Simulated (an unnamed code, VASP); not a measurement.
# Ca3AsBr2Cl: VASP beside the unnamed code

One calculation is typed for both programs; each brings its own data sets. How far apart do they land? The cell is invented: As first built, before any earlier steps moved the atoms or strained the cell (in the runner's words): Cl for half of the Br in the Ca3AsBr3 structure of space group Pm-3m. It may not be a known or stable phase. The cell is taken from a series of runs on this material, whose earlier steps may have relaxed, scaled, displaced or heated it; both programs get it as it stands.

Program: the unnamed code. Level of theory: plane waves, with VASP 6.6.1 beside it; r2SCAN. Results are calculated unless marked as measured.

## (1) The structure

Symmetry: P4/mmm, No. 123, tetragonal system. Conventional cell: a = 5.877 Å, b = 5.877 Å, c = 5.877 Å, α = 90.00°, β = 90.00°, γ = 90.00°. Nearest to Ca lie 2 As at 2.94 Å and 2 Br at 2.94 Å and 2 Cl at 2.94 Å. Nearest to Ca lie 4 Br at 2.94 Å and 2 As at 2.94 Å. Nearest to As lie 6 Ca at 2.94 Å. Nearest to Br lie 4 Ca at 2.94 Å. Nearest to Cl lie 4 Ca at 2.94 Å. It derives from Ca3AsBr3. As first built, before any earlier steps moved the atoms or strained the cell (in the runner's words): Cl for half of the Br in the Ca3AsBr3 structure of space group Pm-3m. Farther neighbours and most contacts between anions are not listed.

Structure file:

```
Ca As Br Cl
1.0
     5.87698    0.00000    0.00000
     0.00000    5.87698    0.00000
     0.00000    0.00000    5.87698
Ca As Br Cl
3 1 2 1
Direct
  0.50000 0.00000 0.00000
  0.00000 0.50000 0.00000
  0.00000 0.00000 0.50000
  0.00000 0.00000 0.00000
  0.00000 0.50000 0.50000
  0.50000 0.00000 0.50000
  0.50000 0.50000 0.00000
```

## (2) VASP: relaxation of cell and atoms, r2SCAN

The relaxed volume is the usual yardstick between codes: in a stiff, nearly cubic crystal its relative difference is about their pressure difference at one cell divided by the bulk modulus.

Lines of VASP's logs that name or quote its potential files are left out.

File INCAR:

```
SYSTEM = Ca3AsBr2Cl
PREC = Accurate
ENCUT = 550
EDIFF = 1E-07
NELM = 120
ISMEAR = 0
SIGMA = 0.03
LREAL = .FALSE.
ALGO = Normal
METAGGA = R2SCAN
LASPH = .TRUE.
NBANDS = 35
LORBIT = 11
LWAVE = .FALSE.
LCHARG = .FALSE.
ISIF = 3
IBRION = 2
NSW = 80
EDIFFG = -0.005
GGA_COMPAT = .FALSE.
NELMIN = 4
EFERMI = MIDGAP
LMIXTAU = .TRUE.
KPAR = 2
```

File POSCAR:

```
Ca3AsBr2Cl
1.0
    5.8769790000      0.0000000000      0.0000000000
    0.0000000000      5.8769790000      0.0000000000
    0.0000000000      0.0000000000      5.8769790000
Ca As Br Cl
3 1 2 1
Direct
    0.4999999149      0.0000000000      0.0000000000
    0.0000000000      0.4999999149      0.0000000000
    0.0000000000      0.0000000000      0.4999999149
    0.0000000000      0.0000000000      0.0000000000
    0.0000000000      0.4999999149      0.4999999149
    0.4999999149      0.0000000000      0.4999999149
    0.4999999149      0.4999999149      0.0000000000
```

File KPOINTS:

```
Automatic mesh
0
Gamma
4 4 4
0 0 0
```

The projector-augmented-wave data sets are Ca_sv, As, Br and Cl (PBE family, release 64).

Started as:

```bash
$ mpirun -np 2 vasp_std
```

Numbers of over 12 decimals in the logs are rounded to 6 here.

What it wrote:

```text
[banner, memory and clock lines left out]
running    2 mpi-ranks, on    1 nodes
 distrk:  each k-point on    1 cores,    2 groups
 distr:  one band on    1 cores,    1 groups

 POSCAR found type information on POSCAR CaAsBrCl
 POSCAR found :  4 types and       7 ions
|                                                                             |
|               ----> ADVICE to this user running VASP <----                  |
|                                                                             |
|     You enforced a specific xc type in the INCAR file but a different       |
|     [... a line on the potential file left out ...]
|     I HOPE YOU KNOW WHAT YOU ARE DOING!                                     |
|                                                                             |

 LDA part: xc-table for (None), standard interpolation
 POSCAR, INCAR and KPOINTS ok, starting setup
 FFT: planning ... GRIDC
 FFT: planning ... GRID_SOFT
 FFT: planning ... GRID
 WAVECAR not read
 entering main loop
       N       E                     dE             d eps       ncg     rms          rms(c)
DAV:   1     0.487155996612E+03    0.48716E+03   -0.27849E+04  1260   0.156E+03
DAV:   2    -0.511063528468E+02   -0.53826E+03   -0.52887E+03  1644   0.409E+02
DAV:   3    -0.919932369067E+02   -0.40887E+02   -0.40452E+02  1759   0.948E+01
DAV:   4    -0.948611425804E+02   -0.28679E+01   -0.28617E+01  2296   0.226E+01
DAV:   5    -0.949535340361E+02   -0.92391E-01   -0.92378E-01  1869   0.343E+00    0.675E+00
DAV:   6    -0.873282306108E+02    0.76253E+01   -0.66561E+00  1919   0.162E+01    0.537E+00
DAV:   7    -0.800800195380E+02    0.72482E+01   -0.25455E+00  1549   0.981E+00    0.191E+00
DAV:   8    -0.826627260589E+02   -0.25827E+01   -0.19896E+00  1554   0.755E+00    0.105E+00
DAV:   9    -0.839892625178E+02   -0.13265E+01   -0.82281E-01  1511   0.629E+00    0.952E-01
DAV:  10    -0.827851906302E+02    0.12041E+01   -0.38024E-01  1453   0.445E+00    0.675E-01
DAV:  11    -0.832170404520E+02   -0.43185E+00   -0.89329E-01  1302   0.741E+00    0.218E-01
DAV:  12    -0.832258849377E+02   -0.88445E-02   -0.25970E-02  1664   0.111E+00    0.208E-01
DAV:  13    -0.832145976079E+02    0.11287E-01   -0.37063E-03  2087   0.390E-01    0.175E-01
DAV:  14    -0.832342552855E+02   -0.19658E-01   -0.20717E-02  1368   0.103E+00    0.109E-01
[...]
DAV:  20    -0.832401228973E+02   -0.88030E-04   -0.30824E-05  1405   0.470E-02    0.952E-03
DAV:  21    -0.832401710346E+02   -0.48137E-04   -0.49702E-05  1541   0.488E-02    0.732E-03
DAV:  22    -0.832401657035E+02    0.53311E-05   -0.80858E-06  1456   0.226E-02    0.422E-03
DAV:  23    -0.832401696289E+02   -0.39255E-05   -0.16516E-06  1672   0.782E-03    0.172E-03
DAV:  24    -0.832401729059E+02   -0.32769E-05   -0.15322E-06  1408   0.110E-02    0.109E-03
DAV:  25    -0.832401731381E+02   -0.23224E-06   -0.15622E-07  1200   0.318E-03    0.655E-04
DAV:  26    -0.832401730309E+02    0.10725E-06   -0.13764E-07  1064   0.277E-03    0.325E-04
DAV:  27    -0.832401730065E+02    0.24364E-07   -0.20563E-08   848   0.119E-03
   1 F= -.83240173E+02 E0= -.83240173E+02  d E =-.832402E+02
[...]
2 F= -.83251167E+02 E0= -.83251167E+02  d E =-.109936E-01
[...]
3 F= -.83252141E+02 E0= -.83252141E+02  d E =-.119679E-01
[...]
4 F= -.83252139E+02 E0= -.83252139E+02  d E =-.119657E-01
 curvature:  -0.71 expect dE=-0.194E-04 dE for cont linesearch -0.258E-05
 ZBRENT: accuracy reached
 trial: gam=-0.01295 g(F)=  0.870E-47 g(S)=  0.273E-04 ort = 0.250E-03 (trialstep = 0.108E+01)
 search vector abs. value=  0.237E-04
 bond charge predicted
       N       E                     dE             d eps       ncg     rms          rms(c)
DAV:   1    -0.832523044584E+02   -0.16582E-03   -0.48882E-03  1397   0.467E-01    0.696E-02
DAV:   2    -0.832521890201E+02    0.11544E-03   -0.35571E-04  1730   0.110E-01    0.381E-02
DAV:   3    -0.832521482061E+02    0.40814E-04   -0.16364E-04  1802   0.795E-02    0.950E-03
DAV:   4    -0.832521532161E+02   -0.50100E-05   -0.32183E-05  1424   0.382E-02    0.549E-03
DAV:   5    -0.832521550207E+02   -0.18046E-05   -0.47481E-06  1573   0.116E-02    0.412E-03
DAV:   6    -0.832521505284E+02    0.44923E-05   -0.54007E-06  1883   0.133E-02    0.140E-03
DAV:   7    -0.832521511437E+02   -0.61532E-06   -0.14831E-06  1308   0.939E-03    0.102E-03
DAV:   8    -0.832521508155E+02    0.32821E-06   -0.48421E-07  1236   0.490E-03    0.327E-04
DAV:   9    -0.832521507762E+02    0.39332E-07   -0.86927E-08   962   0.240E-03
   5 F= -.83252151E+02 E0= -.83252151E+02  d E =-.120410E-04
 trial-energy change:   -0.000012  1 .order   -0.000012   -0.000026    0.000002
 step:   0.9923(harm=  0.9923)  dis= 0.00000  next Energy=   -83.252151 (dE=-0.119E-04)
 reached required accuracy - stopping structural energy minimisation
```

OUTCAR, selected parts (step 2):

```text
ion  position               nearest neighbor table
   1  0.500  0.000  0.000-   4 2.94   6 2.94   4 2.94   6 2.94
   2  0.000  0.500  0.000-   4 2.94   5 2.94   4 2.94   5 2.94
   3  0.000  0.000  0.500-   4 2.94   5 2.94   6 2.94   4 2.94   5 2.94   6 2.94
   4  0.000  0.000  0.000-   1 2.94   2 2.94   3 2.94   3 2.94   2 2.94   1 2.94
   5  0.000  0.500  0.500-   2 2.94   3 2.94   3 2.94   2 2.94
   6  0.500  0.000  0.500-   1 2.94   3 2.94   3 2.94   1 2.94
   7  0.500  0.500  0.000-

  LATTYP: Found a simple cubic cell.
 ALAT       =     5.8769790000

 Subroutine GETGRP returns: Found 16 space group operations
 (whereof 16 operations were pure point group operations)

The static configuration has the point symmetry D_4h.

 Found     18 irreducible k-points:

   k-points           NKPTS =     18   k-points in BZ     NKDIM =     18   number of bands    NBANDS=     35

   dimension x,y,z NGX =    48 NGY =   48 NGZ =   48
   dimension x,y,z NGXF=    96 NGYF=   96 NGZF=   96

   ENCUT  =  550.0 eV  40.42 Ry    6.36 a.u.  11.24 11.24 11.24*2*pi/ulx,y,z

   NELECT =      56.0000    total number of electrons

 k-points in reciprocal lattice and weights: Automatic mesh
   0.00000000  0.00000000  0.00000000       0.016
   0.25000000  0.00000000  0.00000000       0.062
   0.00000000  0.00000000  0.25000000       0.031
   0.50000000  0.00000000  0.00000000       0.031
   0.00000000  0.00000000  0.50000000       0.016
   0.25000000  0.25000000  0.00000000       0.062
   0.00000000  0.25000000  0.25000000       0.125
   0.50000000  0.25000000  0.00000000       0.062
   0.00000000  0.50000000  0.25000000       0.062
[...]
0.25000000  0.50000000  0.50000000       0.062
   0.50000000  0.50000000  0.50000000       0.016

 average (electrostatic) potential at core
       1 -51.1997       2 -51.1997       3 -51.1738       4 -54.3648       5 -68.6338
       6 -68.6338       7 -96.9845

 E-fermi :   3.2499

 k-point     1 :       0.0000    0.0000    0.0000
  band No.  band energies     occupation
    ...
     24      -0.8215      2.00000
     25      -0.8215      2.00000
     26       2.2138      2.00000
     27       2.2138      2.00000
     28       2.2348      2.00000
     29       4.2650      0.00000
     30       4.2650      0.00000
     31       4.3571      0.00000
     32       5.2278      0.00000
     33       6.0934      0.00000
    ...

 k-point     2 :       0.2500    0.0000    0.0000
  band No.  band energies     occupation
    ...
     24      -1.0414      2.00000
     25      -0.9498      2.00000
     26       1.4628      2.00000
     27       1.9630      2.00000
     28       1.9874      2.00000
     29       4.3863      0.00000
     30       5.0118      0.00000
     31       5.0494      0.00000
     32       5.7379      0.00000
     33       6.0199      0.00000
    ...

 k-point     3 :       0.0000    0.0000    0.2500
  band No.  band energies     occupation
    ...
     24      -0.8786      2.00000
     25      -0.8786      2.00000
     26       1.4849      2.00000
     27       1.9557      2.00000
     28       1.9557      2.00000
     29       4.4862      0.00000
     30       4.9943      0.00000
     31       4.9943      0.00000
     32       5.7902      0.00000
     33       5.8634      0.00000
    ...

  Total       -0.0148080     -0.0148080      0.0149723      0.0000000     -0.0000000      0.0000000
  in kB       -0.1170966     -0.1170966      0.1183959      0.0000000     -0.0000000      0.0000000
  external PRESSURE =      -0.0385991 kB  Pullay stress =       0.0000000 kB

  energy-cutoff  :      550.00
  volume of cell :      202.61
      direct lattice vectors                 reciprocal lattice vectors
     5.837512121  0.000000000  0.000000000     0.171305854  0.000000000 -0.000000000
    -0.000000000  5.837512121  0.000000000     0.000000000  0.171305854 -0.000000000
     0.000000000  0.000000000  5.945747171    -0.000000000 -0.000000000  0.168187441

 POSITION                                       TOTAL-FORCE (eV/Angst)
 -----------------------------------------------------------------------------------
      2.91876      5.83751      0.00000        -0.000000     -0.000000      0.000000
      5.83751      2.91876      0.00000        -0.000000     -0.000000      0.000000
      0.00000      0.00000      2.97287         0.000000      0.000000      0.000000
      5.83751      5.83751      0.00000        -0.000000     -0.000000      0.000000
      0.00000      2.91876      2.97287         0.000000      0.000000      0.000000
      2.91876      0.00000      2.97287         0.000000      0.000000      0.000000
      2.91876      2.91876      0.00000        -0.000000     -0.000000      0.000000
 -----------------------------------------------------------------------------------
    total drift:                                0.001115      0.001115      0.000982

  FREE ENERGIE OF THE ION-ELECTRON SYSTEM (eV)
  ---------------------------------------------------
  free  energy   TOTEN  =       -83.2521507762 eV

  energy  without entropy=      -83.2521507762  energy(sigma->0) =      -83.25215078

 reached required accuracy - stopping structural energy minimisation

 total charge
# of ion       s       p       d       tot
------------------------------------------
    1        2.027   5.852   0.207   8.086
    2        2.027   5.852   0.207   8.086
    3        2.028   5.854   0.219   8.101
    4        1.189   1.715   0.002   2.907
    5        1.597   3.361   0.006   4.963
    6        1.597   3.361   0.006   4.963
    7        1.597   3.595   0.000   5.192
--------------------------------------------------
tot         12.062  29.589   0.647  42.298

[... 3 further parts left out ...]
```

CONTCAR:

```
Ca3AsBr2Cl
   1.00000000000000
     5.8375121212967969    0.0000000000000000    0.0000000000000000
    -0.0000000000000000    5.8375121212967969    0.0000000000000000
     0.0000000000000000    0.0000000000000000    5.9457471705846601
  Ca              As              Br              Cl
     3     1     2     1
Direct
     0.4999999149000018    1.0000000000000000    0.0000000000000000
     1.0000000000000000    0.4999999149000018    0.0000000000000000
     0.0000000000000000    0.0000000000000000    0.4999999149000018
     1.0000000000000000    1.0000000000000000    0.0000000000000000
     0.0000000000000000    0.4999999149000018    0.4999999149000018
     0.4999999149000018    0.0000000000000000    0.4999999149000018
     0.4999999149000018    0.4999999149000018    0.0000000000000000
```

The run keeps the 16 symmetry operations of its start, so it cannot find a distortion of lower symmetry.

(Part 1 of 2 ends here.)

[Lines on the potential files, build, host, timing and source positions are cut from VASP's logs without a mark.]

[Logs are printed without paths, hosts, clocks, repeated set-up lines and the standing remarks that a program may print on its own settings, such as how far it seeks lower states.]

[Hosts, paths, dates, database ids (printed as entryN), source tags and the programs' standing remarks are cut or masked in the printed files.]

[VASP runs that did not converge can be left out without a line of their own.]
